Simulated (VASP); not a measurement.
Output of a VASP run:

### OSZICAR
```
       N       E                     dE             d eps       ncg     rms          rms(c)
DAV:   1     0.676671969537E+01    0.67667E+01   -0.26765E+03   320   0.710E+02
DAV:   2    -0.851858532518E+01   -0.15285E+02   -0.15004E+02   472   0.651E+01
DAV:   3    -0.882408461539E+01   -0.30550E+00   -0.30550E+00   424   0.107E+01
DAV:   4    -0.882548119186E+01   -0.13966E-02   -0.13966E-02   488   0.783E-01
DAV:   5    -0.882549141725E+01   -0.10225E-04   -0.10225E-04   448   0.469E-02    0.391E+00
DAV:   6    -0.836029956581E+01    0.46519E+00   -0.11684E+00   360   0.450E+00    0.229E+00
DAV:   7    -0.829729680450E+01    0.63003E-01   -0.40803E-01   392   0.291E+00    0.995E-01
DAV:   8    -0.829946731430E+01   -0.21705E-02   -0.14165E-02   384   0.874E-01    0.268E-01
DAV:   9    -0.829952134919E+01   -0.54035E-04   -0.12718E-04   472   0.908E-02    0.186E-01
DAV:  10    -0.829973552205E+01   -0.21417E-03   -0.38491E-04   336   0.125E-01    0.630E-02
DAV:  11    -0.829973548412E+01    0.37924E-07   -0.29197E-06   504   0.128E-02    0.606E-02
DAV:  12    -0.829973410676E+01    0.13774E-05   -0.19988E-05   352   0.213E-02    0.573E-02
DAV:  13    -0.829973340030E+01    0.70647E-06   -0.18021E-05   392   0.202E-02    0.357E-02
DAV:  14    -0.829973337921E+01    0.21091E-07   -0.83569E-07   392   0.542E-03
   1 F= -.82997334E+01 E0= -.82997334E+01  d E =0.000000E+00
```

File OUTCAR:
```
------------------------ aborting loop because EDIFF is reached ----------------------------------------
  FORCE on cell =-STRESS in cart. coord.  units (eV):
  Direction    XX          YY          ZZ          XY          YZ          ZX
  --------------------------------------------------------------------------------------
  Total       -0.0458877     -0.0458877     -0.0458877      0.0000000      0.0000000     -0.0000000
  in kB       -1.1137724     -1.1137724     -1.1137724      0.0000000      0.0000000     -0.0000000
  external PRESSURE =      -1.1137724 kB  Pullay stress =       0.0000000 kB
  volume of cell :       66.01
      direct lattice vectors                 reciprocal lattice vectors
     0.000000000  3.207697496  3.207697496    -0.155875048  0.155875048  0.155875048
     3.207697496  0.000000000  3.207697496     0.155875048 -0.155875048  0.155875048
     3.207697496  3.207697496  0.000000000     0.155875048  0.155875048 -0.155875048
  FREE ENERGIE OF THE ION-ELECTRON SYSTEM (eV)
  ---------------------------------------------------
  free  energy   TOTEN  =        -8.2997333792 eV

  energy  without entropy=       -8.2997333792  energy(sigma->0) =       -8.29973338

 total charge

# of ion       s       p       d       tot
------------------------------------------
    1        0.174   0.133   0.022   0.329
    2        0.174   0.133   0.022   0.329
    3        0.753   0.941   0.000   1.694
--------------------------------------------------
tot          1.101   1.207   0.044   2.352

 Electric field gradients after diagonalization (V/A^2)
 (convention: |V_zz| > |V_xx| > |V_yy|)
----------------------------------------------------------------------
 ion       V_xx      V_yy      V_zz     asymmetry (V_yy - V_xx)/ V_zz
----------------------------------------------------------------------
   1       0.000     0.000    -0.000       0.000
   2       0.000     0.000    -0.000       0.000
   3      -0.000    -0.000     0.000       0.000
```
(Selected blocks of OUTCAR.)

File POSCAR:
```
Mg2Si
1
    0.0000000000     3.2076974959     3.2076974959
    3.2076974959     0.0000000000     3.2076974959
    3.2076974959     3.2076974959     0.0000000000
Mg Si
2 1
Direct
  0.2500000000   0.2500000000   0.2500000000
  0.7500000000   0.7500000000   0.7500000000
  0.0000000000   0.0000000000   0.0000000000
```

Q: Reconstruct the remaining input files.

A: Several could match; the one computed here: the input of the run itself, RPBE GGA, plane waves, VASP's PBE PAW potentials (set 64).

INCAR:
```
SYSTEM = Mg2Si
PREC = Accurate
ENCUT = 520
EDIFF = 1E-7
NELM = 100
ALGO = Normal
LREAL = .FALSE.
LASPH = .TRUE.
ISMEAR = -5
GGA = RP
LWAVE = .FALSE.
LCHARG = .TRUE.
LORBIT = 11
NEDOS = 601
ISIF = 2
LEFG = .TRUE.
```

KPOINTS:
```
Automatic mesh
0
Gamma
7 7 7
0 0 0
```

POTCAR, in this order: Mg Si (PBE.64 set). Program: vasp_std.

The compound is Mg2Si in the antifluorite structure. It was relaxed first.
